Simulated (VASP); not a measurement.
OSZICAR of a VASP run on Au16:

File OSZICAR:
```
       N       E                     dE             d eps       ncg     rms          rms(c)
DAV:   1     0.105836735451E+04    0.10584E+04   -0.70937E+04  1058   0.119E+03
DAV:   2     0.910240110181E+01   -0.10493E+04   -0.98298E+03  1204   0.272E+02
DAV:   3    -0.511273364586E+02   -0.60230E+02   -0.57586E+02  1226   0.578E+01
DAV:   4    -0.525359297569E+02   -0.14086E+01   -0.14018E+01  1299   0.894E+00
DAV:   5    -0.525752873645E+02   -0.39358E-01   -0.39305E-01  1235   0.148E+00    0.277E+01
DAV:   6    -0.488367694529E+02    0.37385E+01   -0.11634E+01  1095   0.135E+01    0.202E+01
DAV:   7    -0.488489405157E+02   -0.12171E-01   -0.17554E+00  1110   0.109E+01    0.832E+00
DAV:   8    -0.486727095910E+02    0.17623E+00   -0.98962E-01  1117   0.118E+01    0.409E+00
DAV:   9    -0.485565795821E+02    0.11613E+00   -0.15023E-01  1127   0.388E+00    0.649E-01
DAV:  10    -0.485535324830E+02    0.30471E-02   -0.44782E-02  1201   0.104E+00    0.136E-01
DAV:  11    -0.485538904501E+02   -0.35797E-03   -0.24127E-03  1179   0.297E-01    0.143E-01
DAV:  12    -0.485540789771E+02   -0.18853E-03   -0.43758E-04  1162   0.124E-01    0.367E-02
DAV:  13    -0.485541925304E+02   -0.11355E-03   -0.68615E-05  1121   0.254E-02    0.117E-02
DAV:  14    -0.485542415796E+02   -0.49049E-04   -0.84171E-06   713   0.134E-02    0.530E-03
DAV:  15    -0.485542829421E+02   -0.41363E-04   -0.49383E-06   664   0.392E-03    0.252E-03
DAV:  16    -0.485543182155E+02   -0.35273E-04   -0.61377E-06   695   0.403E-03    0.298E-03
DAV:  17    -0.485543307033E+02   -0.12488E-04   -0.32658E-06   649   0.597E-03    0.106E-03
DAV:  18    -0.485543323373E+02   -0.16341E-05   -0.61419E-07   643   0.205E-03
   1 F= -.48554332E+02 E0= -.48542965E+02  d E =-.485543E+02
       N       E                     dE             d eps       ncg     rms          rms(c)
DAV:   1    -0.485647517155E+02   -0.10421E-01   -0.74432E+00  1050   0.702E+00    0.320E-01
DAV:   2    -0.485720022153E+02   -0.72505E-02   -0.77758E-02  1110   0.104E+00    0.264E-01
DAV:   3    -0.485715438479E+02    0.45837E-03   -0.29645E-03  1118   0.247E-01    0.128E-01
DAV:   4    -0.485714033427E+02    0.14051E-03   -0.91064E-04  1111   0.131E-01    0.102E-01
DAV:   5    -0.485713972759E+02    0.60668E-05   -0.27244E-04  1174   0.904E-02    0.207E-02
DAV:   6    -0.485713786393E+02    0.18637E-04   -0.58510E-05  1082   0.250E-02    0.102E-02
DAV:   7    -0.485713774614E+02    0.11779E-05   -0.97040E-06   615   0.889E-03
   2 F= -.48571377E+02 E0= -.48560428E+02  d E =-.170451E-01
       N       E                     dE             d eps       ncg     rms          rms(c)
DAV:   1    -0.485719830242E+02   -0.60438E-03   -0.41745E+00  1052   0.525E+00    0.239E-01
DAV:   2    -0.485760404511E+02   -0.40574E-02   -0.43547E-02  1102   0.782E-01    0.202E-01
DAV:   3    -0.485757907075E+02    0.24974E-03   -0.16364E-03  1127   0.183E-01    0.976E-02
DAV:   4    -0.485757094517E+02    0.81256E-04   -0.52111E-04  1095   0.992E-02    0.799E-02
DAV:   5    -0.485757074343E+02    0.20174E-05   -0.15467E-04  1135   0.699E-02    0.152E-02
DAV:   6    -0.485756981569E+02    0.92774E-05   -0.29104E-05   840   0.185E-02
   3 F= -.48575698E+02 E0= -.48565141E+02  d E =-.213658E-01
```

### Question
Which electronic solver shows in the log?

### Answer
It is blocked Davidson (ALGO = Normal, or the opening steps of other solvers). The INCAR had ALGO = Normal.

### Question
Can the final energy be trusted as converged?

### Answer
The calculation finished and met its thresholds. It stopped with EDIFF = 1E-5, NELM = 100, NSW = 50 and EDIFFG = -0.03 after 3 ionic steps (PBE GGA, plane waves, VASP's PBE PAW potentials (set 64)).

The cell is a thin slab with vacuum, built from Au (fcc): (111) face.
